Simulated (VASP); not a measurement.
A run of VASP 6.6.1 is set up as follows.

Contents of INCAR:

```
PREC     = Accurate       # precision mode
ENCUT    = 520            # plane-wave cutoff, eV
EDIFF    = 1E-7           # SCF threshold, eV
ISMEAR   = 0              # smearing method
SIGMA    = 0.1            # smearing width, eV
LREAL    = F              # projectors in reciprocal space
LASPH    = T              # aspherical terms in the spheres
NELM     = 100            # most SCF steps
ALGO     = Normal         # electronic algorithm
ISIF     = 2              # what is computed and relaxed
LWAVE    = F              # write WAVECAR
LCHARG   = F              # write CHGCAR
LDIPOL   = T            
IDIPOL   = 3            
DIPOL    = 0.5 0.5 0.300
GGA      = PE             # functional
NBANDS   = 20             # bands
```

File KPOINTS:

```
regular mesh
0
Gamma
  12 12 1
```

POSCAR

```
GaB4
1.0
    3.0178866169      0.0000000000      0.0000000000
   -1.5089433084      2.6135664759      0.0000000000
    0.0000000000      0.0000000000     30.0006558400
Ga B
1 4
Direct
    0.0000000000      0.0000000000      0.2999934417
    0.3333333333      0.6666666667      0.2454000774
    0.6666666667      0.3333333333      0.2454000774
    0.3333333333      0.6666666667      0.3545868061
    0.6666666667      0.3333333333      0.3545868061
```

Potentials or basis: VASP PAW PBE potentials, release 64 (Ga_d, B).

Launch:

```console
$ cat potpaw_PBE.64/Ga_d/POTCAR potpaw_PBE.64/B/POTCAR > POTCAR
$ mpirun -np 1 vasp_std > vasp.out
```

Question: Estimate the largest force.

Answer: 0.202 eV/Å.

Question: What does it give for the band gap on the k mesh?

Answer: None (metal or under the smearing width).

Forces in eV/Å, atoms in the order of the input:
```
Ga   0.000  0.000  0.000
B    0.000  0.000 -0.202
B    0.000  0.000 -0.202
B    0.000  0.000  0.202
B    0.000  0.000  0.202
```

The PBE single point behind this (5 atoms in its input) took 78 s (wall time) on one MPI rank of Intel Xeon 6975P-C (Granite Rapids). The host was shared with other jobs.
